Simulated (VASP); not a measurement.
# CaH2PdO6 (Fm-3m) in VASP: a series of runs

The runs below take CaH2PdO6 through single point, with PBE.

Program: VASP 6.6.1. These are calculated values, not measurements. Logs are shortened: lines on timing, memory, paths and dates and some standing lists are left out, and cuts for length are marked.

## (1) The crystal as given

The structure is cubic, space group Fm-3m (No. 225). Conventional cell: a = 6.997 Å, b = 6.997 Å, c = 6.997 Å, α = 90.00°, β = 90.00°, γ = 90.00°. H (site symmetry -43m) is surrounded by 12 O at 2.48 Å. Around Ca (site symmetry m-3m) lie 6 O at 1.87 Å. Pd (site symmetry m-3m) has 6 O at 1.63 Å as nearest neighbours. Around O (site symmetry 4mm) lie 1 Pd at 1.63 Å and 1 Ca at 1.87 Å.

The cell was built by a generator and needn't be a form met in nature.

## (2) Single point, PBE

Input file INCAR:

```
SYSTEM = CaH2PdO6
PREC = Accurate ; ENCUT = 520
EDIFF = 1E-6 ; ISMEAR = -1
SIGMA = 0.1 ; LREAL = .FALSE.
LASPH = .TRUE. ; NELM = 60
ALGO = Normal ; ISIF = 2
LWAVE = .FALSE. ; LCHARG = .FALSE.
GGA = PE ; NBANDS = 40
```

Input file KPOINTS:

```
Automatic mesh
0
G
  5 5 5
  0 0 0
```

Input file POSCAR:

```
CaH2PdO6
1.0
    0.0000000000      3.4984420000      3.4984420000
    3.4984420000      0.0000000000      3.4984420000
    3.4984420000      3.4984420000      0.0000000000
H Ca Pd O
2 1 1 6
Direct
    0.2500000000      0.2500000000      0.2500000000
    0.7500000000      0.7500000000      0.7500000000
    0.5000000000      0.5000000000      0.5000000000
    0.0000000000      0.0000000000      0.0000000000
    0.7670000000      0.2330000000      0.2330000000
    0.2330000000      0.7670000000      0.2330000000
    0.2330000000      0.7670000000      0.7670000000
    0.7670000000      0.2330000000      0.7670000000
    0.2330000000      0.2330000000      0.7670000000
    0.7670000000      0.7670000000      0.2330000000
```

Potentials or basis: VASP PAW PBE potentials, release 64 (H, Ca_sv, Pd, O).

On the command line:

```sh
$ cat potpaw_PBE.64/H/POTCAR potpaw_PBE.64/Ca_sv/POTCAR potpaw_PBE.64/Pd/POTCAR potpaw_PBE.64/O/POTCAR > POTCAR
$ mpirun -np 1 vasp_std > vasp.out
```

OUTCAR:

```text
SYSTEM = CaH2PdO6
   PREC = Accurate
   ENCUT = 520
   EDIFF = 1E-6
   ISMEAR = -1
   LREAL = .FALSE.
   LASPH = .TRUE.
   NELM = 60
   ISIF = 2
   GGA = PE

 ion  position               nearest neighbor table
   1  0.250  0.250  0.250-
   2  0.750  0.750  0.750-
   3  0.500  0.500  0.500-   5 1.87   6 1.87   7 1.87   8 1.87   9 1.87  10 1.87
   4  0.000  0.000  0.000-   5 1.63   6 1.63   7 1.63   8 1.63   9 1.63  10 1.63
   5  0.767  0.233  0.233-   4 1.63   3 1.87
   6  0.233  0.767  0.233-   4 1.63   3 1.87
   7  0.233  0.767  0.767-   4 1.63   3 1.87
   8  0.767  0.233  0.767-   4 1.63   3 1.87
   9  0.233  0.233  0.767-   4 1.63   3 1.87
  10  0.767  0.767  0.233-   4 1.63   3 1.87

  LATTYP: Found a face centered cubic cell.
 ALAT       =     6.9968840000

  Lattice vectors:

 A1 = (   0.0000000000,   3.4984420000,   3.4984420000)
 A2 = (   3.4984420000,   0.0000000000,   3.4984420000)
 A3 = (   3.4984420000,   3.4984420000,   0.0000000000)

Analysis of symmetry for initial positions (statically):
=====================================================================
 Subroutine PRICEL returns:
 Original cell was already a primitive cell.

 Routine SETGRP: Setting up the symmetry group for a
 face centered cubic supercell.

 Subroutine GETGRP returns: Found 48 space group operations
 (whereof 48 operations were pure point group operations)
 out of a pool of 48 trial point group operations.

The static configuration has the point symmetry O_h .

Analysis of symmetry for dynamics (positions and initial velocities):
=====================================================================
 Subroutine PRICEL returns:
 Original cell was already a primitive cell.

 Routine SETGRP: Setting up the symmetry group for a
 face centered cubic supercell.

 Subroutine GETGRP returns: Found 48 space group operations
 (whereof 48 operations were pure point group operations)
 out of a pool of 48 trial point group operations.

The dynamic configuration has the point symmetry O_h .

 Subroutine INISYM returns: Found 48 space group operations
 (whereof 48 operations are pure point group operations),
 and found     1 'primitive' translations

----------------------------------------------------------------------------------------

                                     Primitive cell

  volume of cell :      85.6355

  direct lattice vectors                    reciprocal lattice vectors
     0.000000000  3.498442000  3.498442000    -0.142920763  0.142920763  0.142920763
     3.498442000  0.000000000  3.498442000     0.142920763 -0.142920763  0.142920763
     3.498442000  3.498442000  0.000000000     0.142920763  0.142920763 -0.142920763

  length of vectors
     4.947544124  4.947544124  4.947544124     0.247546023  0.247546023  0.247546023

  position of ions in fractional coordinates (direct lattice)
     0.250000000  0.250000000  0.250000000
     0.750000000  0.750000000  0.750000000
     0.500000000  0.500000000  0.500000000
     0.000000000  0.000000000  0.000000000
     0.767000000  0.233000000  0.233000000
     0.233000000  0.767000000  0.233000000
     0.233000000  0.767000000  0.767000000
     0.767000000  0.233000000  0.767000000
     0.233000000  0.233000000  0.767000000
     0.767000000  0.767000000  0.233000000

  ion indices of the primitive-cell ions
   primitive index   ion index
                 1           1
                 2           2
                 3           3
                 4           4
                 5           5
                 6           6
                 7           7
                 8           8
                 9           9
                10          10

----------------------------------------------------------------------------------------

 KPOINTS: Automatic mesh

Automatic generation of k-mesh.
 Grid dimensions read from file:
 generate k-points for:    5    5    5

 Generating k-lattice:

  Cartesian coordinates                     Fractional coordinates (reciprocal lattice)
    -0.028584153  0.028584153  0.028584153     0.200000000  0.000000000  0.000000000
     0.028584153 -0.028584153  0.028584153     0.000000000  0.200000000  0.000000000
     0.028584153  0.028584153 -0.028584153     0.000000000  0.000000000  0.200000000

  Length of vectors
     0.049509205  0.049509205  0.049509205

  Shift w.r.t. Gamma in fractional coordinates (k-lattice)
     0.000000000  0.000000000  0.000000000

 Subroutine IBZKPT returns following result:
 ===========================================

 Found     10 irreducible k-points:

 Following reciprocal coordinates:
            Coordinates               Weight
  0.000000  0.000000  0.000000      1.000000
  0.200000  0.000000  0.000000      8.000000
  0.400000  0.000000  0.000000      8.000000
  0.200000  0.200000  0.000000      6.000000
  0.400000  0.200000  0.000000     24.000000
 -0.400000  0.200000  0.000000     24.000000
 -0.200000  0.200000  0.000000     12.000000
  0.400000  0.400000  0.000000      6.000000
 -0.400000  0.400000  0.000000     12.000000
 -0.400000  0.400000  0.200000     24.000000
   k-points           NKPTS =     10   k-points in BZ     NKDIM =     10   number of bands    NBANDS=     40
   number of dos      NEDOS =    301   number of ions     NIONS =     10
   total plane-waves  NPLWV =  64000
   dimension x,y,z NGX =    40 NGY =   40 NGZ =   40
   dimension x,y,z NGXF=    80 NGYF=   80 NGZF=   80
   ions per type =               2   1   1   6
   NGX,Y,Z   is equivalent  to a cutoff of  13.44, 13.44, 13.44 a.u.
   NGXF,Y,Z  is equivalent  to a cutoff of  26.88, 26.88, 26.88 a.u.
 SYSTEM =  CaH2PdO6
   PREC   = accura    normal or accurate (medium, high low for compatibility)
   ISTART =      0    job   : 0-new  1-cont  2-samecut
   ICHARG =      2    charge: 1-file 2-atom 10-const
   ISPIN  =      1    spin polarized calculation?
   LNONCOLLINEAR =      F non collinear calculations
   LSORBIT =      F    spin-orbit coupling
   LASPH  =      T    aspherical Exc in radial PAW
   ENCUT  =  520.0 eV  38.22 Ry    6.18 a.u.   9.20  9.20  9.20*2*pi/ulx,y,z
   NELM   =     60;   NELMIN=  2; NELMDL= -5     # of ELM steps
   EDIFF  = 0.1E-05   stopping-criterion for ELM
   LREAL  =      F    real-space projection
   EDIFFG = 0.1E-04   stopping-criterion for IOM
   NSW    =      0    number of steps for IOM
   IBRION =     -1    ionic relax: 0-MD 1-quasi-New 2-CG
   NFREE  =      0    steps in history (QN), initial steepest desc. (CG)
   ISIF   =      2    stress and relaxation
   ISYM   =      2    0-nonsym 1-usesym 2-fastsym
   POTIM  = 0.5000    time-step for ionic-motion
   TEBEG  =    0.0;   TEEND  =   0.0 temperature during run
   PSTRESS=    0.0 pullay stress
   NELECT =      58.0000    total number of electrons
   NUPDOWN=      -1.0000    fix difference up-down
   EMIN   =  10.00;   EMAX   =-10.00  energy-range for DOS
   EFERMI =   0.00;   METHOD = LEGACY
   ISMEAR =    -1;   SIGMA  =   0.10  broadening in eV -4-tet -1-fermi 0-gaus
   EFERMI_NEDOS =   21; number of points for ismear=-14 and -15
   IALGO  =     38    algorithm
   IMIX   =      4    mixing-type and parameters
     AMIX     =   0.40;   BMIX     =  1.00
     AMIX_MAG =   1.60;   BMIX_MAG =  1.00
  volume/ion in A,a.u.               =       8.56        57.79
  Fermi-wavevector in a.u.,A,eV,Ry     =   1.437693  2.716846 28.122713  2.066961
  Thomas-Fermi vector in A             =   2.556742
   LORBIT       =      0    0 simple, 1 ext, 2 COOP (PROOUT), +10 PAW based schemes
   GGA     = PE    functional components
   LHFCALC =     F    Hartree Fock is set to
   AEXX    =    0.0000 exact exchange contribution
   IVDW    =     0    specifies the selected vdW correction
   LEPSILON=     F    determine dielectric tensor
   LRPA    =     F    only Hartree local field effects (RPA)
 non-spin polarized calculation
  energy-cutoff  :      520.00
  volume of cell :       85.64
 maximum number of plane-waves:      2316
 NGX is ok and might be reduce to    40
   NGX = 19   NGY = 19   NGZ = 19

 number of electron      57.9999992 magnetization

 Free energy of the ion-electron system (eV)
  ---------------------------------------------------
  ext. energy  EPLUGINS =         0.00000000
  ---------------------------------------------------
  free energy    TOTEN  =       -26.11033644 eV

  energy without entropy =      -25.83004843  energy(sigma->0) =      -25.97019243

 E-fermi :   3.2730     XC(G=0): -11.2951

 val. band max:        3.1816102253   @ k =  -0.2000   0.2000   0.0000
 cond. band min:       3.2933147188   @ k =   0.2000   0.0000   0.0000
 fundamental gap:      0.1117044936
 Fermi energy:         3.2730096930

 k-point     1 :       0.0000    0.0000    0.0000
  band No.  band energies     occupation
      1     -31.3359      2.00000
      2     -16.3481      2.00000
      3     -16.0163      2.00000
      4     -16.0163      2.00000
      5     -15.7799      2.00000
      6     -15.7799      2.00000
[... 32 lines left out ...]
     39      18.1878      0.00000
     40      18.1878      0.00000

 k-point     2 :       0.2000    0.0000    0.0000
  band No.  band energies     occupation
      1     -31.3342      2.00000
      2     -16.7691      2.00000
      3     -16.4767      2.00000
      4     -16.4767      2.00000
      5     -15.1369      2.00000
      6     -15.0945      2.00000
[... 32 lines left out ...]
     39      16.8752      0.00000
     40      17.5629      0.00000

 k-point     3 :       0.4000    0.0000    0.0000
  band No.  band energies     occupation
      1     -31.3314      2.00000
      2     -17.0933      2.00000
      3     -16.7671      2.00000
      4     -16.7671      2.00000
      5     -14.2998      2.00000
      6     -14.2413      2.00000
[... 32 lines left out ...]
     39      15.6958      0.00000
     40      16.3464      0.00000

 k-point     4 :       0.2000    0.2000    0.0000
  band No.  band energies     occupation
      1     -31.3338      2.00000
      2     -16.9121      2.00000
      3     -16.1795      2.00000
      4     -16.0049      2.00000
      5     -15.8096      2.00000
      6     -15.8096      2.00000
[... 32 lines left out ...]
     39      16.1497      0.00000
     40      17.1681      0.00000

 k-point     5 :       0.4000    0.2000    0.0000
  band No.  band energies     occupation
      1     -31.3318      2.00000
      2     -16.9499      2.00000
      3     -16.5947      2.00000
      4     -16.4821      2.00000
      5     -15.1421      2.00000
      6     -15.1174      2.00000
[... 32 lines left out ...]
     39      15.3678      0.00000
     40      16.1068      0.00000

 k-point     6 :      -0.4000    0.2000    0.0000
  band No.  band energies     occupation
      1     -31.3308      2.00000
      2     -17.0243      2.00000
      3     -16.7694      2.00000
      4     -16.5355      2.00000
      5     -15.1530      2.00000
      6     -14.2874      2.00000
[... 32 lines left out ...]
     39      15.3765      0.00000
     40      15.9965      0.00000

 k-point     7 :      -0.2000    0.2000    0.0000
  band No.  band energies     occupation
      1     -31.3323      2.00000
      2     -17.0103      2.00000
      3     -16.7658      2.00000
      4     -16.0687      2.00000
      5     -15.8414      2.00000
      6     -14.2715      2.00000
[... 32 lines left out ...]
     39      16.3802      0.00000
     40      16.4396      0.00000

 k-point     8 :       0.4000    0.4000    0.0000
  band No.  band energies     occupation
      1     -31.3314      2.00000
      2     -16.6156      2.00000
      3     -16.1438      2.00000
      4     -15.9870      2.00000
      5     -15.8564      2.00000
      6     -15.8564      2.00000
[... 32 lines left out ...]
     39      14.7334      0.00000
     40      16.1838      0.00000

 k-point     9 :      -0.4000    0.4000    0.0000
  band No.  band energies     occupation
      1     -31.3308      2.00000
      2     -16.6780      2.00000
      3     -16.4857      2.00000
      4     -16.0226      2.00000
      5     -15.9458      2.00000
      6     -15.1506      2.00000
[... 32 lines left out ...]
     39      14.5514      0.00000
     40      16.0263      0.00000

 k-point    10 :      -0.4000    0.4000    0.2000
  band No.  band energies     occupation
      1     -31.3308      2.00000
      2     -16.9176      2.00000
      3     -16.5566      2.00000
      4     -16.0448      2.00000
      5     -15.8911      2.00000
      6     -15.1649      2.00000
[... 32 lines left out ...]
     39      14.9527      0.00000
     40      15.4919      0.00000

------------------------ aborting loop because EDIFF is reached ----------------------------------------

  FORCE on cell =-STRESS in cart. coord.  units (eV):
  Direction    XX          YY          ZZ          XY          YZ          ZX
  --------------------------------------------------------------------------------------
  -------------------------------------------------------------------------------------
  Total       65.0917345     65.0917345     65.0917345     -0.0000000     -0.0000000      0.0000000
  in kB     1217.8180217   1217.8180217   1217.8180217     -0.0000000     -0.0000000      0.0000000
  external PRESSURE =    1217.8180217 kB  Pullay stress =       0.0000000 kB

 VOLUME and BASIS-vectors are now :
 -----------------------------------------------------------------------------
  energy-cutoff  :      520.00
  volume of cell :       85.64
      direct lattice vectors                 reciprocal lattice vectors
     0.000000000  3.498442000  3.498442000    -0.142920763  0.142920763  0.142920763
     3.498442000  0.000000000  3.498442000     0.142920763 -0.142920763  0.142920763
     3.498442000  3.498442000  0.000000000     0.142920763  0.142920763 -0.142920763

 POSITION                                       TOTAL-FORCE (eV/Angst)
 -----------------------------------------------------------------------------------
      1.74922      1.74922      1.74922        -0.000000     -0.000000      0.000000
      5.24766      5.24766      5.24766        -0.000000      0.000000      0.000000
      3.49844      3.49844      3.49844        -0.000000      0.000000      0.000000
      0.00000      0.00000      0.00000        -0.000000      0.000000      0.000000
      1.63027      3.49844      3.49844         5.611307      0.000000      0.000000
      3.49844      1.63027      3.49844        -0.000000      5.611307      0.000000
      5.36661      3.49844      3.49844        -5.611307      0.000000      0.000000
      3.49844      5.36661      3.49844        -0.000000     -5.611307      0.000000
      3.49844      3.49844      1.63027        -0.000000      0.000000      5.611307
      3.49844      3.49844      5.36661        -0.000000      0.000000     -5.611307
 -----------------------------------------------------------------------------------
    total drift:                               -0.000000     -0.000000     -0.000000

  FREE ENERGIE OF THE ION-ELECTRON SYSTEM (eV)
  ---------------------------------------------------
  free  energy   TOTEN  =       -26.1103364362 eV

  energy  without entropy=      -25.8300484259  energy(sigma->0) =      -25.97019243
```

Run time: 57 s. Hardware: 1 thread of Intel Xeon Platinum 8259CL at 2.50GHz (Skylake/Cascade Lake), shared host; peak memory 0.25 GiB.

Results:

```
Free energy            : -26.1103 eV
Pressure               : 121.8 GPa
Largest force          : 5.611 eV/Å
Band gap on the k mesh : none (metal or under the smearing width)
```

Forces on the atoms (eV/Å):
```
H    0.000  0.000  0.000
H    0.000  0.000  0.000
Ca   0.000  0.000  0.000
Pd   0.000  0.000  0.000
O    5.611  0.000  0.000
O    0.000  5.611  0.000
O   -5.611  0.000  0.000
O    0.000 -5.611  0.000
O    0.000  0.000  5.611
O    0.000  0.000 -5.611
```

Levels at points of the mesh, in eV from the Fermi level:
```csv
k point,band 24,band 25,band 26,band 27,band 28,band 29,band 30,band 31,band 32,band 33
"(0.00, 0.00, 0.00)",-1.19,-1.19,-0.63,-0.53,-0.34,-0.34,-0.34,0.22,0.22,0.22
```

Caveat: the pressure on the cell as given is tens of GPa; forces of over 1 eV/Å show positions far from the minimum, so gaps and moduli don't describe the material at rest.

[end of part 1 of 2]
